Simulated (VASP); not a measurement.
Calculation: PBE GGA, VASP's PBE PAW potentials (set 64) (plane waves; VASP).

The input files of a VASP run:

INCAR:
```
# general
SYSTEM  = In
PREC    = Accurate
ENCUT   = 400
LREAL   = .FALSE.   # projection in real space or not
LASPH   = .TRUE.   # aspherical one-centre terms

# electronic loop
EDIFF   = 1E-6   # SCF stop (eV)
NELM    = 100
ALGO    = Normal   # blocked Davidson
IMIX    = 4
AMIX    = 0.2
BMIX    = 3.0
LMAXMIX = 4   # l cut-off of mixed one-centre charges

# smearing
ISMEAR  = 1   # Methfessel-Paxton
SIGMA   = 0.1   # width (eV)

# functional
GGA     = PE

# ions
ISIF    = 2

# output
LWAVE   = .FALSE.
LCHARG  = .FALSE.
```

**KPOINTS**
```
Automatic mesh
0
Gamma
14 14 14
0 0 0
```

File POSCAR:
```
In
1
   -1.6058150000     1.6233970000     2.4289540000
    1.6058150000    -1.6233970000     2.4289540000
    1.6058150000     1.6233970000    -2.4289540000
In
1
Direct
  0.0000000000   0.0000000000   0.0000000000
```

POTCAR, in this order: In_d (PBE.64 set). Program: vasp_std.

The resulting files:

### OSZICAR
```
       N       E                     dE             d eps       ncg     rms          rms(c)
DAV:   1     0.639346465722E+02    0.63935E+02   -0.56559E+03  8656   0.139E+03
DAV:   2    -0.170307080631E+00   -0.64105E+02   -0.63116E+02  8700   0.263E+02
DAV:   3    -0.251660299259E+01   -0.23463E+01   -0.23381E+01  9972   0.607E+01
DAV:   4    -0.256693407740E+01   -0.50331E-01   -0.50320E-01 10892   0.870E+00
DAV:   5    -0.256910743336E+01   -0.21734E-02   -0.21733E-02 10522   0.148E+00    0.246E+00
DAV:   6    -0.255976193740E+01    0.93455E-02   -0.50420E-03 10556   0.146E+00    0.190E+00
DAV:   7    -0.254018677391E+01    0.19575E-01   -0.62097E-02  9620   0.556E+00    0.395E-01
DAV:   8    -0.253886958873E+01    0.13172E-02   -0.19072E-03 10344   0.591E-01    0.161E-01
DAV:   9    -0.253915878420E+01   -0.28920E-03   -0.11545E-04  9634   0.173E-01    0.563E-02
DAV:  10    -0.253890966180E+01    0.24912E-03   -0.16988E-04  9286   0.248E-01    0.169E-02
DAV:  11    -0.253889937083E+01    0.10291E-04   -0.78551E-06  9238   0.283E-02    0.315E-02
DAV:  12    -0.253890251647E+01   -0.31456E-05   -0.23052E-06  8966   0.328E-02    0.529E-03
DAV:  13    -0.253890271804E+01   -0.20157E-06   -0.79200E-08  4760   0.452E-03
   1 F= -.25389027E+01 E0= -.25388601E+01  d E =-.127854E-03
```

OUTCAR:
```
------------------------ aborting loop because EDIFF is reached ----------------------------------------
  FORCE on cell =-STRESS in cart. coord.  units (eV):
  Direction    XX          YY          ZZ          XY          YZ          ZX
  --------------------------------------------------------------------------------------
  Total        0.5505875      0.5470987      0.6203400      0.0000000      0.0000000      0.0000000
  in kB       34.8287081     34.6080191     39.2410677      0.0000000      0.0000000      0.0000000
  external PRESSURE =      36.2259316 kB  Pullay stress =       0.0000000 kB
  volume of cell :       25.33
      direct lattice vectors                 reciprocal lattice vectors
    -1.605815000  1.623397000  2.428954000     0.000000000  0.307996134  0.205849926
     1.605815000 -1.623397000  2.428954000     0.311368371  0.000000000  0.205849926
     1.605815000  1.623397000 -2.428954000     0.311368371  0.307996134  0.000000000
 POSITION                                       TOTAL-FORCE (eV/Angst)
 -----------------------------------------------------------------------------------
      0.00000      0.00000      0.00000         0.000000      0.000000      0.000000
 -----------------------------------------------------------------------------------
    total drift:                               -0.000000      0.000000      0.000000
  FREE ENERGIE OF THE ION-ELECTRON SYSTEM (eV)
  ---------------------------------------------------
  free  energy   TOTEN  =        -2.5389027180 eV

  energy  without entropy=       -2.5387748640  energy(sigma->0) =       -2.53886010
```
(Selected blocks of OUTCAR.)

OUTCAR:
```
 val. band max:        7.9434849387   @ k =  -0.1429   0.3571   0.0714

 cond. band min:       7.9604565624   @ k =   0.3571   0.3571  -0.0000


 Fermi energy:         7.9554715437

 k-point     1 :       0.0000    0.0000    0.0000
  band No.  band energies     occupation
      1      -6.8385      2.00000
      2      -6.7502      2.00000
      3      -6.7361      2.00000
      4      -6.6375      2.00000
      5      -6.5423      2.00000
      6      -1.8749      2.00000
      7      18.5697      0.00000
      8      18.8623      0.00000
      9      18.8997      0.00000
     10      19.5574      0.00000

 k-point     2 :       0.0714    0.0000    0.0000
  band No.  band energies     occupation
      1      -6.8316      2.00000
      2      -6.7498      2.00000
      3      -6.7274      2.00000
      4      -6.6359      2.00000
      5      -6.5451      2.00000
      6      -1.7610      2.00000
      7      17.1746      0.00000
      8      18.4787      0.00000
      9      18.7405      0.00000
     10      19.4829      0.00000

 k-point     3 :       0.1429    0.0000   -0.0000
  band No.  band energies     occupation
      1      -6.8190      2.00000
      2      -6.7511      2.00000
      3      -6.7063      2.00000
      4      -6.6237      2.00000
      5      -6.5496      2.00000
      6      -1.4165      2.00000
      7      14.7100      0.00000
      8      17.8784      0.00000
      9      18.3891      0.00000
     10      19.4545      0.00000

 k-point     4 :       0.2143    0.0000   -0.0000
  band No.  band energies     occupation
      1      -6.8149      2.00000
      2      -6.7606      2.00000
      3      -6.6887      2.00000
      4      -6.5866      2.00000
      5      -6.5427      2.00000
      6      -0.8353      2.00000
      7      12.2317      0.00000
      8      17.2306      0.00000
      9      18.0162      0.00000
     10      19.4109      0.00000

 k-point     5 :       0.2857   -0.0000    0.0000
...
```

Unless said otherwise, spin-orbit coupling is left out, though it shifts the bands of the heavy elements here.

The crystal is In in a body-centred orthorhombic cell (Immm), a slight distortion of its bct structure with a and b about 1% apart. The cell was not relaxed at this level. The run is one of a series of settings (AMIX = 0.2, BMIX = 3.0, IMIX = 4 against the base run), some of them coarse on purpose.
